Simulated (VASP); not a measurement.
OSZICAR of a VASP run on MgF2 (space group P4_2/mnm):

**OSZICAR**
```
...
RMM:   2    -0.197359328941E+00    0.73874E-03   -0.28999E-03  1523   0.336E-01
RMM:   3    -0.197372281099E+00   -0.12952E-04   -0.27086E-05  1564   0.277E-02
RMM:   4    -0.197372542390E+00   -0.26129E-06   -0.32647E-07  1545   0.299E-03
RMM:   5    -0.197372546021E+00   -0.36308E-08   -0.69361E-09  1138   0.366E-04
 Linear response to external field, progress :
  Direction:   1
       N       E                     dE             d eps       ncg     rms          rms(c)
RMM:   1    -0.188965445213E+00   -0.18897E+00   -0.36012E-01  2668   0.240E+00
RMM:   2    -0.188554533462E+00    0.41091E-03   -0.36955E-03  2361   0.390E-01    0.673E-01
RMM:   3    -0.187094029710E+00    0.14605E-02   -0.24726E-03  2249   0.425E-01    0.402E-01
RMM:   4    -0.198899110580E+00   -0.11805E-01   -0.37973E-03  2191   0.545E-01    0.446E-02
RMM:   5    -0.200517776424E+00   -0.16187E-02   -0.38079E-05  2385   0.609E-02    0.227E-02
RMM:   6    -0.201312254486E+00   -0.79448E-03   -0.26412E-05  2255   0.405E-02    0.366E-03
RMM:   7    -0.201319752148E+00   -0.74977E-05    0.49464E-09  2409   0.368E-03    0.301E-03
RMM:   8    -0.201412521357E+00   -0.92769E-04   -0.72294E-07  2295   0.791E-03    0.113E-03
RMM:   9    -0.201401102591E+00    0.11419E-04   -0.10089E-07  2337   0.161E-03    0.461E-04
RMM:  10    -0.201395895873E+00    0.52067E-05   -0.15709E-07  2369   0.116E-03    0.146E-04
RMM:  11    -0.201395515438E+00    0.38043E-06    0.36322E-08  1940   0.281E-04    0.199E-05
RMM:  12    -0.201395384637E+00    0.13080E-06   -0.37263E-10   815   0.501E-05    0.297E-05
RMM:  13    -0.201395531574E+00   -0.14694E-06   -0.70286E-10   797   0.473E-05    0.172E-05
RMM:  14    -0.201395571356E+00   -0.39782E-07    0.61241E-09  1466   0.762E-05    0.768E-06
 Linear response to external field, progress :
  Direction:   2
       N       E                     dE             d eps       ncg     rms          rms(c)
RMM:   1    -0.188965457185E+00   -0.18897E+00   -0.36012E-01  2672   0.240E+00
RMM:   2    -0.188554545613E+00    0.41091E-03   -0.36955E-03  2362   0.390E-01    0.673E-01
RMM:   3    -0.187094033856E+00    0.14605E-02   -0.24725E-03  2254   0.425E-01    0.402E-01
RMM:   4    -0.198899117249E+00   -0.11805E-01   -0.37972E-03  2193   0.545E-01    0.446E-02
RMM:   5    -0.200517791363E+00   -0.16187E-02   -0.38083E-05  2390   0.609E-02    0.227E-02
RMM:   6    -0.201312269889E+00   -0.79448E-03   -0.26425E-05  2252   0.405E-02    0.366E-03
RMM:   7    -0.201319765457E+00   -0.74956E-05    0.40746E-09  2404   0.368E-03    0.301E-03
RMM:   8    -0.201412534976E+00   -0.92770E-04   -0.71550E-07  2295   0.791E-03    0.113E-03
RMM:   9    -0.201401114521E+00    0.11420E-04   -0.10318E-07  2334   0.161E-03    0.461E-04
RMM:  10    -0.201395909831E+00    0.52047E-05   -0.15993E-07  2368   0.116E-03    0.146E-04
RMM:  11    -0.201395529577E+00    0.38025E-06    0.34338E-08  1938   0.281E-04    0.199E-05
RMM:  12    -0.201395397517E+00    0.13206E-06    0.11024E-10   804   0.502E-05    0.297E-05
RMM:  13    -0.201395543578E+00   -0.14606E-06    0.59398E-10   803   0.473E-05    0.173E-05
RMM:  14    -0.201395585435E+00   -0.41856E-07    0.64092E-09  1473   0.764E-05    0.785E-06
 Linear response to external field, progress :
  Direction:   3
       N       E                     dE             d eps       ncg     rms          rms(c)
RMM:   1    -0.198098066649E+00   -0.19810E+00   -0.37914E-01  1665   0.239E+00
RMM:   2    -0.197359309756E+00    0.73876E-03   -0.28997E-03  1523   0.336E-01    0.693E-01
RMM:   3    -0.194932581999E+00    0.24267E-02   -0.26141E-03  1341   0.423E-01    0.416E-01
RMM:   4    -0.208015341753E+00   -0.13083E-01   -0.56173E-03  1401   0.615E-01    0.448E-02
RMM:   5    -0.209826808040E+00   -0.18115E-02   -0.79102E-05  1432   0.818E-02    0.559E-03
RMM:   6    -0.209902884180E+00   -0.76076E-04   -0.17820E-06  1481   0.109E-02    0.246E-03
RMM:   7    -0.209984577064E+00   -0.81693E-04   -0.36305E-07  1594   0.502E-03    0.358E-04
RMM:   8    -0.209986905179E+00   -0.23281E-05    0.16784E-08  1457   0.467E-04    0.111E-04
RMM:   9    -0.209988177865E+00   -0.12727E-05   -0.11038E-09  1231   0.237E-04    0.104E-05
RMM:  10    -0.209987889244E+00    0.28862E-06   -0.11523E-11   475   0.379E-05    0.323E-06
 Linear response DOF=           4
 Linear response progress:
  Degree of freedom:   1/  4
       N       E                     dE             d eps       ncg     rms          rms(c)
RMM:   1    -0.105239002519E-01   -0.10524E-01   -0.48495E-02  4716   0.955E-01
RMM:   2    -0.276792306216E-02    0.77560E-02   -0.35027E-03  2641   0.260E-01    0.429E-02
RMM:   3    -0.238126601752E-02    0.38666E-03   -0.36211E-04  2680   0.534E-02    0.307E-02
RMM:   4    -0.222740834155E-02    0.15386E-03   -0.12025E-04  2771   0.639E-02    0.892E-03
RMM:   5    -0.220220618880E-02    0.25202E-04   -0.32354E-05  2629   0.281E-02    0.402E-03
RMM:   6    -0.219824470686E-02    0.39615E-05   -0.24865E-06  2636   0.832E-03    0.634E-04
RMM:   7    -0.219839384780E-02   -0.14914E-06    0.64964E-08  2743   0.140E-03    0.293E-04
RMM:   8    -0.219865714623E-02   -0.26330E-06   -0.31275E-08  2604   0.548E-04    0.900E-05
RMM:   9    -0.219873828999E-02   -0.81144E-07   -0.31540E-08  2765   0.168E-04    0.224E-05
RMM:  10    -0.219875666484E-02   -0.18375E-07   -0.78984E-09  2719   0.643E-05    0.885E-06
RMM:  11    -0.219875680023E-02   -0.13539E-09   -0.27914E-09  2789   0.173E-05    0.162E-06
 Linear response progress:
  Degree of freedom:   2/  4
       N       E                     dE             d eps       ncg     rms          rms(c)
RMM:   1    -0.200900702832E-02   -0.20090E-02    0.21745E-03  1952   0.593E-01
RMM:   2    -0.184468150118E-02    0.16433E-03   -0.17590E-04  1723   0.919E-02    0.344E-02
RMM:   3    -0.181918944355E-02    0.25492E-04   -0.17796E-05  1818   0.281E-02    0.204E-02
RMM:   4    -0.181334524330E-02    0.58442E-05   -0.27030E-05  1873   0.345E-02    0.207E-03
RMM:   5    -0.180931077393E-02    0.40345E-05   -0.68243E-07  1765   0.612E-03    0.510E-04
RMM:   6    -0.180918462215E-02    0.12615E-06   -0.24511E-08  1858   0.712E-04    0.302E-04
RMM:   7    -0.180856053492E-02    0.62409E-06   -0.21014E-08  1836   0.612E-04    0.558E-05
RMM:   8    -0.180867687170E-02   -0.11634E-06   -0.27555E-09  1842   0.900E-05    0.179E-05
RMM:   9    -0.180866761643E-02    0.92553E-08   -0.10743E-09  1760   0.393E-05    0.117E-06
 Linear response progress:
  Degree of freedom:   3/  4
       N       E                     dE             d eps       ncg     rms          rms(c)
RMM:   1    -0.539173828852E+00   -0.53917E+00    0.69689E-01  2827   0.496E+00
RMM:   2    -0.539380407873E+00   -0.20658E-03   -0.60694E-03  2495   0.568E-01    0.106E-01
RMM:   3    -0.540906453583E+00   -0.15260E-02   -0.43959E-04  2246   0.155E-01    0.576E-02
RMM:   4    -0.543027185766E+00   -0.21207E-02   -0.45565E-04  2281   0.138E-01    0.109E-02
RMM:   5    -0.543035152560E+00   -0.79668E-05   -0.18972E-05  2573   0.265E-02    0.346E-03
RMM:   6    -0.542976335829E+00    0.58817E-04   -0.10484E-06  2606   0.700E-03    0.830E-04
RMM:   7    -0.543001707676E+00   -0.25372E-04   -0.46436E-08  2375   0.187E-03    0.372E-04
RMM:   8    -0.542997604289E+00    0.41034E-05   -0.23342E-08  2755   0.693E-04    0.893E-05
RMM:   9    -0.542996744522E+00    0.85977E-06   -0.75177E-09  2773   0.161E-04    0.454E-05
RMM:  10    -0.542997193161E+00   -0.44864E-06    0.45193E-09  2784   0.896E-05    0.120E-05
RMM:  11    -0.542997164725E+00    0.28436E-07   -0.24711E-09  2794   0.254E-05    0.383E-06
RMM:  12    -0.542997164530E+00    0.19449E-09    0.10471E-10  2654   0.836E-06    0.107E-06
 Linear response progress:
  Degree of freedom:   4/  4
       N       E                     dE             d eps       ncg     rms          rms(c)
RMM:   1    -0.524762053040E+00   -0.52476E+00    0.72300E-01  2337   0.489E+00
RMM:   2    -0.525372503887E+00   -0.61045E-03   -0.51913E-03  2083   0.534E-01    0.105E-01
RMM:   3    -0.527061549059E+00   -0.16890E-02   -0.33317E-04  1805   0.138E-01    0.594E-02
RMM:   4    -0.529450569467E+00   -0.23890E-02   -0.33282E-04  1829   0.125E-01    0.114E-02
RMM:   5    -0.529496014909E+00   -0.45445E-04   -0.84863E-06  2176   0.204E-02    0.191E-03
RMM:   6    -0.529434811210E+00    0.61204E-04   -0.30540E-07  1859   0.400E-03    0.623E-04
RMM:   7    -0.529440414803E+00   -0.56036E-05   -0.46000E-08  2182   0.134E-03    0.103E-04
RMM:   8    -0.529437446062E+00    0.29687E-05   -0.15180E-09  2188   0.242E-04    0.320E-05
RMM:   9    -0.529437885726E+00   -0.43966E-06    0.12224E-09  2240   0.719E-05    0.568E-06
RMM:  10    -0.529437983660E+00   -0.97934E-07   -0.14226E-10  2282   0.117E-05    0.259E-06
RMM:  11    -0.529437943543E+00    0.40117E-07   -0.47216E-10  1988   0.659E-06    0.782E-07
RMM:  12    -0.529437963045E+00   -0.19502E-07   -0.37172E-10  1158   0.211E-06    0.184E-07
RMM:  13    -0.529437965176E+00   -0.21304E-08   -0.55678E-10  1047   0.202E-06    0.676E-08
 Linear response finished
```

### Question
Which electronic solver shows in the log?

### Answer
The lines shown are labelled RMM (residual minimisation). They belong to the linear-response part, so they don't tell which ALGO was set for the ground state. The INCAR had ALGO = Normal, which uses blocked Davidson there.

### Question
Can the final energy be trusted as converged?

### Answer
Only electronically: the calculation finished and met its thresholds, which says nothing of convergence with the cutoff (400 eV) or k-mesh (4×4×6). The E column in the linear-response lines isn't the crystal's total energy. It stopped with EDIFF = 1E-8, NELM = 100 (PBE GGA, plane waves, VASP's PBE PAW potentials (set 64)).

The structure is a typed MgF2 crystal (P4_2/mnm). The cell was not relaxed at this level. The run is one of a series of settings (EDIFF = 1E-8, IBRION = 8, LEPSILON = .TRUE., NSW = 1 against the base run), some of them coarse on purpose.
